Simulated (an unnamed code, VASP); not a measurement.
# Mo2NO2 in two plane-wave programs, part 2 of 2

One calculation is typed for both programs; each brings its own data sets. How far apart do they land? The cell is taken from a series of runs on this material, whose earlier steps may have relaxed, scaled, displaced or heated it; both programs get it as it stands.

VASP 6.6.1 and the unnamed code.

So far. Step 3 (VASP: single point, PBEsol, pair 1): The run ends at a pressure of 0.11 GPa, with forces up to 0.15 eV/Å.

## (5) the unnamed code: single point, PBEsol, pair 2

Level of this step: the unnamed code beside VASP: Kohn-Sham DFT, plane waves, PBEsol (unnamed code).

With cell and atoms fixed, the geometry can't cause a difference; cores, projectors, grids and the points listed under the comparison can.

The cell is taken from a series of runs on this material, whose earlier steps may have relaxed, scaled, displaced or heated it; both programs get it as it stands.

File input.yaml:

```yaml
crystal:
  lattice:
    - [3.1275982884, 0.0, 0.0]
    - [1.0e-10, 5.4171591411, 0.0]
    - [0.0, 0.0, 32.6]
  atoms:
    - { symbol: "N", position: [0.5, 0.4968131371, 0.3043522987] }
    - { symbol: "N", position: [0.0, 0.0031868629, 0.3091446339] }
    - { symbol: Mo, position: [0.0, 0.3409528966, 0.3384499485] }
    - { symbol: Mo, position: [0.5, 0.8257137701, 0.3385939833] }
    - { symbol: Mo, position: [0.5, 0.1590471034, 0.275046984] }
    - { symbol: Mo, position: [0.0, 0.6742862299, 0.2749029492] }
    - { symbol: O, position: [0.5, 0.1681450541, 0.3688294175] }
    - { symbol: O, position: [0.0, 0.6651882793, 0.3712257583] }
    - { symbol: O, position: [0.0, 0.3318549459, 0.244667515] }
    - { symbol: O, position: [0.5, 0.8348117207, 0.2422711743] }
  periodic: [true, true, false]
kpoints:
  mp_grid: { grid: [12, 8, 1] }
hamiltonian:
  xc: pbesol
  pseudopotentials: { kind: paw, paw: { folder: soft_1 }, xc_functional: pbe }
scf:
  occupations: { method: methfessel_paxton, width: 0.2 }
output:
  forces: true
  stress: true
  eigenvalues: true
```

Started as:

```
dft run input.yaml --threads 8 --pin off --max-ram 16384MiB --backend cpu --events-out ev --progress --plain --runs-dir out
```

Numbers of over 12 decimals in the logs are rounded to 6 here.

Log:

```text
[...]
Crystal: 10 atoms, lattice volume = 552.332 Å³
Basis set: ecut = 420 eV, 10785 PW (Γ), exchange–correlation on 48×80×450 points (8 copies of the dense FFT grid, shifted against one another)
Bands: 55, of which v1, the nominal top of the filled ones, is band 45 counted from 1 (44 counted from 0)
Symmetry: 4 space group operations
[...]
k-points: 35 of 96
[...]
k-point 0: bands = [... 41 lower, -8.6442, -7.9634, -6.4610, -6.2605, -6.0669, -5.3541, -5.3236, -4.9055, ... 6 higher]
  k-point 1: bands = [... 41 lower, -8.2933, -7.9569, -6.5844, -6.3420, -6.0325, -5.3184, -5.1820, -4.7970, ... 6 higher]
  k-point 2: bands = [... 41 lower, -7.8507, -7.8058, -6.6876, -6.5470, -5.9577, -5.1887, -4.9669, -4.7193, ... 6 higher]
  k-point 34: bands = [... 41 lower, -7.9870, -6.2693, -6.2693, -6.0374, -6.0374, -4.9526, -4.9526, -4.7283, ... 6 higher]
[key lines of the parts left out:]
SCF converged after 12 iterations
Free energy (F): -22591.696074 eV
Fermi energy:    -6.121671 eV
P = ½ c Tr σ = -0.4234 N/m
```

Run time: 14 s. Hardware: 8 threads of Arm Neoverse V2, shared host; peak memory 2.1 GiB.

## (6) VASP: single point, PBEsol, pair 2

The same cell, functional, mesh and smearing now go to VASP, with its own data sets.

File INCAR:

```
SYSTEM = Mo2NO2
PREC = Accurate
ENCUT = 520
EDIFF = 1E-06
NELM = 120
ISMEAR = 1
SIGMA = 0.2
LREAL = .FALSE.
ALGO = Normal
GGA = PS
NBANDS = 55
LASPH = .TRUE.
LORBIT = 11
LWAVE = .FALSE.
LCHARG = .FALSE.
ISIF = 2
LDIPOL = .TRUE.
IDIPOL = 3
DIPOL = 0.5 0.5 0.307
LVHAR = .TRUE.
GGA_COMPAT = .FALSE.
NELMDL = -8
KPAR = 2
```

File POSCAR:

```
Mo2NO2
1.0
    3.1275982884      0.0000000000      0.0000000000
    0.0000000001      5.4171591411      0.0000000000
    0.0000000000      0.0000000000     32.6000000000
N Mo O
2 4 4
Direct
    0.5000000000      0.4968131371      0.3043522987
    0.0000000000      0.0031868629      0.3091446339
    0.0000000000      0.3409528966      0.3384499486
    0.5000000000      0.8257137701      0.3385939833
    0.5000000000      0.1590471034      0.2750469840
    0.0000000000      0.6742862299      0.2749029492
    0.5000000000      0.1681450541      0.3688294176
    0.0000000000      0.6651882793      0.3712257583
    0.0000000000      0.3318549459      0.2446675150
    0.5000000000      0.8348117207      0.2422711743
```

File KPOINTS:

```
Automatic mesh
0
Gamma
12 8 1
0 0 0
```

The projector-augmented-wave data sets are N, Mo_sv and O (PBE family, release 64).

Started as:

```
mpirun -np 2 vasp_std
```

Log:

```text
[banner, memory and clock lines left out]
running    2 mpi-ranks, on    1 nodes
[...]
[... a notice as in an earlier step ...]

 LDA part: xc-table for (Slater+PW92), standard interpolation
 POSCAR, INCAR and KPOINTS ok, starting setup
[...]
entering main loop
       N       E                     dE             d eps       ncg     rms          rms(c)
DAV:   1     0.854647810950E+03    0.85465E+03   -0.49697E+04  5194   0.134E+03
DAV:   2    -0.248303167891E+02   -0.87948E+03   -0.86451E+03  5064   0.354E+02
DAV:   3    -0.110361423662E+03   -0.85531E+02   -0.83965E+02  4532   0.105E+02
DAV:   4    -0.113367909319E+03   -0.30065E+01   -0.29652E+01  4916   0.193E+01
[...]
DAV:  27    -0.967266194497E+02   -0.20052E-05   -0.95467E-08  2436   0.687E-04    0.893E-05
DAV:  28    -0.967266207867E+02   -0.13370E-05   -0.77753E-08  2422   0.483E-04    0.720E-05
DAV:  29    -0.967266212432E+02   -0.45658E-06   -0.30113E-08  2184   0.379E-04
   1 F= -.96726621E+02 E0= -.96725363E+02  d E =-.377605E-02
```

OUTCAR, selected parts (step 6):

```text
  Total       -0.0090465      0.0725895      0.7210731      0.0000000      0.2793808      0.0000000
  in kB       -0.0262417      0.2105639      2.0916535      0.0000000      0.8104142      0.0000000
  external PRESSURE =       0.7586586 kB  Pullay stress =       0.0000000 kB

 POSITION                                       TOTAL-FORCE (eV/Angst)
 -----------------------------------------------------------------------------------
      1.56380      2.69132      9.92188        -0.000000     -0.003590     -0.032372
      0.00000      0.01726     10.07812         0.000000      0.003590      0.032372
      0.00000      1.84700     11.03347         0.000000      0.227345      0.087448
      1.56380      4.47302     11.03816        -0.000000     -0.174099      0.139824
      1.56380      0.86158      8.96653        -0.000000     -0.227345     -0.087448
      0.00000      3.65272      8.96184         0.000000      0.174099     -0.139824
      1.56380      0.91087     12.02384         0.000000      0.033942      0.017949
      0.00000      3.60343     12.10196         0.000000      0.008437      0.078486
      0.00000      1.79771      7.97616        -0.000000     -0.033942     -0.017949
      1.56380      4.52231      7.89804        -0.000000     -0.008437     -0.078486
 -----------------------------------------------------------------------------------
    total drift:                                0.000000     -0.000013     -0.000013

  FREE ENERGIE OF THE ION-ELECTRON SYSTEM (eV)
  ---------------------------------------------------
  free  energy   TOTEN  =       -96.7266212432 eV

  energy  without entropy=      -96.7228451937  energy(sigma->0) =      -96.72536256

[... 2 parts as in an earlier step ...]

[... 1 further part left out ...]
[key lines of the parts left out:]
E-fermi :  -3.1275
```

The run ends at a pressure of 0.08 GPa, with forces up to 0.24 eV/Å.

## (7) Side by side

Forces (eV/Å; atoms numbered as in POSCAR):

```csv
atom,"unnamed code x, y, z","VASP x, y, z"
N1,"0.000, -0.002, -0.030","0.000, -0.004, -0.032"
N2,"0.000, 0.002, 0.030","0.000, 0.004, 0.032"
Mo3,"0.000, 0.231, 0.041","0.000, 0.227, 0.087"
Mo4,"0.000, -0.178, 0.086","0.000, -0.174, 0.140"
Mo5,"0.000, -0.231, -0.041","0.000, -0.227, -0.087"
Mo6,"0.000, 0.178, -0.086","0.000, 0.174, -0.140"
O7,"0.000, 0.037, -0.003","0.000, 0.034, 0.018"
O8,"0.000, 0.005, 0.052","0.000, 0.008, 0.078"
O9,"0.000, -0.037, 0.003","0.000, -0.034, -0.018"
O10,"0.000, -0.005, -0.052","0.000, -0.008, -0.078"
```

The forces differ by 20 meV/Å r.m.s., which is 22.9 % of the r.m.s. force of 0.089 eV/Å (both taken over all components). Where the cell holds vacuum, a pressure given here is an average over it and none of the material.

## (8) VASP: single point, PBEsol, pair 3

A single point takes one fixed geometry, so differences don't come from the geometry; what else differs is listed under the comparison.

INCAR is that of step 6.

File POSCAR:

```
Mo2NO2
1.0
    3.1275982884      0.0000000000      0.0000000000
    0.0000000001      5.4171591411      0.0000000000
    0.0000000000      0.0000000000     32.6000000000
N Mo O
2 4 4
Direct
    0.5000000000      0.4944229900      0.3025551730
    0.0000000000      0.0055770100      0.3109417596
    0.0000000000      0.3466675690      0.3383959354
    0.5000000000      0.8199990976      0.3386479964
    0.5000000000      0.1533324310      0.2751009971
    0.0000000000      0.6800009024      0.2748489361
    0.5000000000      0.1692538446      0.3679307898
    0.0000000000      0.6640794887      0.3721243860
    0.0000000000      0.3307461554      0.2455661428
    0.5000000000      0.8359205113      0.2413725466
```

KPOINTS is that of step 6.

Started as:

```
mpirun -np 2 vasp_std
```

Log:

```text
[... set-up lines as in an earlier step ...]
 entering main loop
       N       E                     dE             d eps       ncg     rms          rms(c)
DAV:   1     0.861950128158E+03    0.86195E+03   -0.49610E+04  5178   0.134E+03
DAV:   2    -0.243981302756E+02   -0.88635E+03   -0.87245E+03  5103   0.355E+02
DAV:   3    -0.110308229294E+03   -0.85910E+02   -0.84363E+02  4476   0.106E+02
DAV:   4    -0.113392717809E+03   -0.30845E+01   -0.30412E+01  4919   0.196E+01
[...]
DAV:  27    -0.967567775941E+02   -0.16495E-05   -0.67035E-08  2387   0.599E-04    0.895E-05
DAV:  28    -0.967567788865E+02   -0.12924E-05   -0.61748E-08  2422   0.436E-04    0.641E-05
DAV:  29    -0.967567794783E+02   -0.59179E-06   -0.28222E-08  2233   0.387E-04
   1 F= -.96756779E+02 E0= -.96753846E+02  d E =-.880132E-02
```

Parts of OUTCAR (step 8):

```text
  Total       -0.8358934     -0.7098328      1.5875060     -0.0000000      0.8479669      0.0000000
  in kB       -2.4247185     -2.0590482      4.6049594     -0.0000000      2.4597406      0.0000000
  external PRESSURE =       0.0403976 kB  Pullay stress =       0.0000000 kB

 POSITION                                       TOTAL-FORCE (eV/Angst)
 -----------------------------------------------------------------------------------
      1.56380      2.67837      9.86330        -0.000000     -0.001106      0.060604
      0.00000      0.03021     10.13670         0.000000      0.001106     -0.060604
      0.00000      1.87795     11.03171         0.000000      0.248768      0.139819
      1.56380      4.44207     11.03992        -0.000000     -0.149495      0.307499
      1.56380      0.83063      8.96829        -0.000000     -0.248768     -0.139819
      0.00000      3.68367      8.96008         0.000000      0.149495     -0.307499
      1.56380      0.91688     11.99454         0.000000      0.129730      0.088536
      0.00000      3.59742     12.13125         0.000000      0.030058      0.113096
      0.00000      1.79170      8.00546        -0.000000     -0.129730     -0.088536
      1.56380      4.52831      7.86875        -0.000000     -0.030058     -0.113096
 -----------------------------------------------------------------------------------
    total drift:                                0.000000      0.000003     -0.000203

  FREE ENERGIE OF THE ION-ELECTRON SYSTEM (eV)
  ---------------------------------------------------
  free  energy   TOTEN  =       -96.7567794783 eV

  energy  without entropy=      -96.7479781572  energy(sigma->0) =      -96.75384570

[... 2 parts as in an earlier step ...]

[... 1 further part left out ...]
[key lines of the parts left out:]
E-fermi :  -3.1814
```

The run ends at a pressure of 0.00 GPa, with forces up to 0.34 eV/Å.

## (9) the unnamed code: single point, PBEsol, pair 3

The same cell, functional, mesh and smearing now go to the unnamed code, which takes its cutoff from its data sets.

The cell is taken from a series of runs on this material, whose earlier steps may have relaxed, scaled, displaced or heated it; both programs get it as it stands.

File input.yaml:

```yaml
crystal:
  lattice:
    - [3.1275982884, 0.0, 0.0]
    - [1.0e-10, 5.4171591411, 0.0]
    - [0.0, 0.0, 32.6]
  atoms:
    - { symbol: "N", position: [0.5, 0.49442299, 0.302555173] }
    - { symbol: "N", position: [0.0, 0.00557701, 0.3109417596] }
    - { symbol: Mo, position: [0.0, 0.346667569, 0.3383959354] }
    - { symbol: Mo, position: [0.5, 0.8199990976, 0.3386479964] }
    - { symbol: Mo, position: [0.5, 0.153332431, 0.2751009971] }
    - { symbol: Mo, position: [0.0, 0.6800009024, 0.2748489361] }
    - { symbol: O, position: [0.5, 0.1692538446, 0.3679307898] }
    - { symbol: O, position: [0.0, 0.6640794887, 0.372124386] }
    - { symbol: O, position: [0.0, 0.3307461554, 0.2455661428] }
    - { symbol: O, position: [0.5, 0.8359205113, 0.2413725465] }
  periodic: [true, true, false]
kpoints:
  mp_grid: { grid: [12, 8, 1] }
hamiltonian:
  xc: pbesol
  pseudopotentials: { kind: paw, paw: { folder: soft_1 }, xc_functional: pbe }
scf:
  occupations: { method: methfessel_paxton, width: 0.2 }
output:
  forces: true
  stress: true
  eigenvalues: true
  write_density: true
  write_potential: true
  elf: true
  volumetric_format: npy
```

Started as:

```
dft run input.yaml --threads 8 --pin off --max-ram 16384MiB --backend cpu --events-out ev --progress --plain --runs-dir out
```

Log:

```text
[...]
Crystal: 10 atoms, lattice volume = 552.332 Å³
Basis set: ecut = 420 eV, 10785 PW (Γ), exchange–correlation on 48×80×450 points (8 copies of the dense FFT grid, shifted against one another)
Bands: 55, of which v1, the nominal top of the filled ones, is band 45 counted from 1 (44 counted from 0)
Symmetry: 4 space group operations
[...]
k-points: 35 of 96
[...]
k-point 0: bands = [... 41 lower, -8.5997, -7.9072, -6.5582, -6.2587, -6.1333, -5.3998, -5.3082, -4.8364, ... 6 higher]
  k-point 1: bands = [... 41 lower, -8.3096, -7.8691, -6.6709, -6.3539, -6.1357, -5.3545, -5.1822, -4.7119, ... 6 higher]
  k-point 2: bands = [... 41 lower, -7.8642, -7.7190, -6.7842, -6.5842, -6.1110, -5.2105, -5.0096, -4.7377, ... 6 higher]
  k-point 34: bands = [... 41 lower, -7.9708, -6.2846, -6.2846, -6.0440, -6.0440, -5.0078, -5.0078, -4.6466, ... 6 higher]
[key lines of the parts left out:]
SCF converged after 11 iterations
Free energy (F): -22591.726086 eV
Fermi energy:    -6.176070 eV
P = ½ c Tr σ = -1.1884 N/m
```

Wall time 20 s (8 threads of Arm Neoverse V2, shared host); peak memory 2.1 GiB.

## (10) Comparison

Forces (eV/Å; atoms numbered as in POSCAR):

```csv
atom,"unnamed code x, y, z","VASP x, y, z"
N1,"0.000, 0.002, 0.064","0.000, -0.001, 0.061"
N2,"0.000, -0.002, -0.064","0.000, 0.001, -0.061"
Mo3,"0.000, 0.256, 0.098","0.000, 0.249, 0.140"
Mo4,"0.000, -0.158, 0.252","0.000, -0.149, 0.307"
Mo5,"0.000, -0.256, -0.098","0.000, -0.249, -0.140"
Mo6,"0.000, 0.158, -0.252","0.000, 0.149, -0.307"
O7,"0.000, 0.134, 0.068","0.000, 0.130, 0.089"
O8,"0.000, 0.023, 0.083","0.000, 0.030, 0.113"
O9,"0.000, -0.134, -0.068","0.000, -0.130, -0.089"
O10,"0.000, -0.023, -0.083","0.000, -0.030, -0.113"
```

The forces differ by 21 meV/Å r.m.s., which is 16.2 % of the r.m.s. force of 0.127 eV/Å (both taken over all components). Where the cell holds vacuum, a pressure given here is an average over it and none of the material.

## (11) Summary of results

| Item | Value |
| --- | --- |
| r.m.s. force difference (single point, PBEsol, pair 1) | 20 meV/Å |
| r.m.s. force difference (single point, PBEsol, pair 2) | 20 meV/Å |
| r.m.s. force difference (single point, PBEsol, pair 3) | 21 meV/Å |

In words: The r.m.s. force difference is 21 meV/Å (single point, PBEsol, pair 3), beyond the 12 meV/Å picked in this series as the mark of a large difference. What causes the difference of the single point, PBEsol, pair 1 pair stays open here. What causes the difference of the single point, PBEsol, pair 2 pair stays open here. What causes the difference of the single point, PBEsol, pair 3 pair stays open here. 2 further pairs of this series are not shown here. Such differences can come from data sets, numerical settings and the points named under the comparisons, not from the functional's error against experiment.

[Lines on the potential files, build, host, timing and source positions are cut from VASP's logs without a mark.]

[Logs are printed without paths, hosts, clocks, repeated set-up lines and the standing remarks that a program may print on its own settings, such as how far it seeks lower states.]

[Hosts, paths, dates, database ids (printed as entryN), source tags and the programs' standing remarks are cut or masked in the printed files.]

[VASP runs that did not converge can be left out without a line of their own.]
